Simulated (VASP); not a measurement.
**A VASP 6.6.1 single-point calculation on LaN**

INCAR

```
NBANDS = 15
ISIF = 2
PREC = Accurate
SIGMA = 0.02
EDIFF = 1E-7
GGA = PE
LCHARG = .FALSE.
ENCUT = 520
ISMEAR = -1
LWAVE = .FALSE.
LREAL = .FALSE.
NELM = 120
NSW = 0
LASPH = .TRUE.
IBRION = -1
```

KPOINTS

```
KPOINTS created by Atomic Simulation Environment
0
Monkhorst-Pack
8 8 8
0 0 0
```

POSCAR

```
La N
 1.0000000000000000
     0.0403059697000000    2.8132653941000001    2.8132653941000001
     2.8132653941000001    0.0403059697000000    2.8132653941000001
     2.8132653941000001    2.8132653941000001    0.0403059697000000
 La  N
   1   1
Cartesian
  0.0054364648083293  0.0054364648083293  0.0054364648083293
  1.4112727246666712  1.4112727246666712  1.4112727246666712
```

The recommended PBE PAW datasets give the neutral cell 16 valence electrons.

Command

```
mpirun -np 1 vasp_std
```

OSZICAR

```
N       E                     dE             d eps       ncg     rms          rms(c)
DAV:   1     0.140853548174E+03    0.14085E+03   -0.59071E+03  1840   0.149E+03
DAV:   2     0.181035054779E+01   -0.13904E+03   -0.12270E+03  2322   0.221E+02
DAV:   3    -0.186179594351E+02   -0.20428E+02   -0.19694E+02  2544   0.120E+02
DAV:   4    -0.193600205215E+02   -0.74206E+00   -0.73621E+00  3018   0.200E+01
DAV:   5    -0.194116172393E+02   -0.51597E-01   -0.51588E-01  2647   0.486E+00    0.107E+01
DAV:   6    -0.160851272303E+02    0.33265E+01   -0.32017E+01  3120   0.315E+01    0.588E+00
DAV:   7    -0.157685544420E+02    0.31657E+00   -0.28227E+00  3264   0.143E+01    0.264E+00
DAV:   8    -0.157593319123E+02    0.92225E-02   -0.34282E-01  3192   0.517E+00    0.867E-01
DAV:   9    -0.157525656771E+02    0.67662E-02   -0.58768E-02  3360   0.184E+00    0.416E-01
DAV:  10    -0.157538501185E+02   -0.12844E-02   -0.51451E-03  3120   0.865E-01    0.826E-02
DAV:  11    -0.157538800971E+02   -0.29979E-04   -0.56893E-04  3289   0.181E-01    0.618E-02
DAV:  12    -0.157539347637E+02   -0.54667E-04   -0.15579E-04  1927   0.717E-02    0.936E-03
DAV:  13    -0.157539423103E+02   -0.75466E-05   -0.17051E-05  2763   0.389E-02    0.986E-03
DAV:  14    -0.157539425901E+02   -0.27975E-06   -0.16586E-06  3222   0.126E-02    0.258E-03
DAV:  15    -0.157539426633E+02   -0.73233E-07   -0.26139E-07  1983   0.318E-03
   1 F= -.15753943E+02 E0= -.15753943E+02  d E =-.865050E-11
```

Standard output (part)

```
POSCAR found type information on POSCAR LaN
 POSCAR found :  2 types and       2 ions
 LDA part: xc-table for (Slater+PW92), standard interpolation
 POSCAR, INCAR and KPOINTS ok, starting setup
 WAVECAR not read
 entering main loop
```

From OUTCAR

```
k-points           NKPTS =     60   k-points in BZ     NKDIM =     60   number of bands    NBANDS=     15

   NELECT =      16.0000    total number of electrons

   dimension x,y,z NGX =    30 NGY =   30 NGZ =   30
   dimension x,y,z NGXF=    60 NGYF=   60 NGZF=   60

  energy-cutoff  :      520.00
  volume of cell :       43.57
      direct lattice vectors                 reciprocal lattice vectors
     0.040305970  2.813265394  2.813265394    -0.181595265  0.179030278  0.179030278
     2.813265394  0.040305970  2.813265394     0.179030278 -0.181595265  0.179030278
     2.813265394  2.813265394  0.040305970     0.179030278  0.179030278 -0.181595265

 k-points in reciprocal lattice and weights: KPOINTS created by Atomic Simulation Env
   0.06250000  0.06250000  0.06250000       0.004
   0.18750000  0.06250000  0.06250000       0.012
   0.31250000  0.06250000  0.06250000       0.012
   0.43750000  0.06250000  0.06250000       0.012
  -0.43750000  0.06250000  0.06250000       0.012
  -0.31250000  0.06250000  0.06250000       0.012
  -0.18750000  0.06250000  0.06250000       0.012
  -0.06250000  0.06250000  0.06250000       0.012
   ...

 E-fermi :   6.5414

 k-point     1 :       0.0625    0.0625    0.0625
  band No.  band energies     occupation
      1     -24.6857      2.00000
      2      -8.1775      2.00000
      3      -8.0543      2.00000
      4      -8.0543      2.00000
      5      -5.3365      2.00000
      6       4.1245      2.00000
      7       4.2513      2.00000
      8       4.2513      2.00000
      9       7.4988      0.00000
     10       9.9994      0.00000
     11      10.0370      0.00000
     12      10.0370      0.00000
     13      10.6172      0.00000
     14      10.6172      0.00000
     15      10.6501      0.00000

 k-point     2 :       0.1875    0.0625    0.0625
  band No.  band energies     occupation
      1     -24.6585      2.00000
      2      -8.5857      2.00000
      3      -8.1438      2.00000
      4      -8.0764      2.00000
      5      -4.9790      2.00000
      6       4.1402      2.00000
      7       4.3448      2.00000
      8       4.4156      2.00000
      9       8.0739      0.00000
     10       9.8673      0.00000
     11       9.8916      0.00000
     12      10.0971      0.00000
     13      10.5100      0.00000
     14      10.5843      0.00000
     15      10.6513      0.00000

 k-point     3 :       0.3125    0.0625    0.0625
  band No.  band energies     occupation
      1     -24.6039      2.00000
      2      -9.2343      2.00000
      3      -8.2314      2.00000
      4      -8.1435      2.00000
      5      -4.5352      2.00000
      6       4.4619      2.00000
      7       4.5673      2.00000
      8       4.6830      2.00000
      9       8.7171      0.00000
     10       9.8048      0.00000
     11       9.8113      0.00000
     12      10.0847      0.00000
     13      10.4623      0.00000
     14      10.5294      0.00000
     15      10.6549      0.00000

 ...

  Total        0.3025465      0.3025465      0.3025465     -0.1240184     -0.1240184     -0.1240184
  in kB       11.1243578     11.1243578     11.1243578     -4.5600442     -4.5600442     -4.5600442
  external PRESSURE =      11.1243578 kB  Pullay stress =       0.0000000 kB

 POSITION                                       TOTAL-FORCE (eV/Angst)
 -----------------------------------------------------------------------------------
      0.00544      0.00544      0.00544        -0.004264     -0.004264     -0.004264
      1.41127      1.41127      1.41127         0.004264      0.004264      0.004264
 -----------------------------------------------------------------------------------
    total drift:                                0.000755      0.000755      0.000755

  FREE ENERGIE OF THE ION-ELECTRON SYSTEM (eV)
  ---------------------------------------------------
  free  energy   TOTEN  =       -15.7539426633 eV

  energy  without entropy=      -15.7539426633  energy(sigma->0) =      -15.75394266
```

It converged. Results: gap between bands v and c on the k mesh 1.39 eV; least direct gap on the k mesh 2.33 eV; pressure 1.1 GPa. Band v is the last that the valence electrons fill when counted band by band, and c is the next.

The shifted mesh misses Γ, so a band edge there is missed.

On sound settings PBE gives a gap of 1.20 eV on its mesh and a pressure of 1.1 GPa for the intended cell.

The run took about 24 s on one core of a shared host (Intel Xeon 6975P-C) and held 0.2 GiB at most.
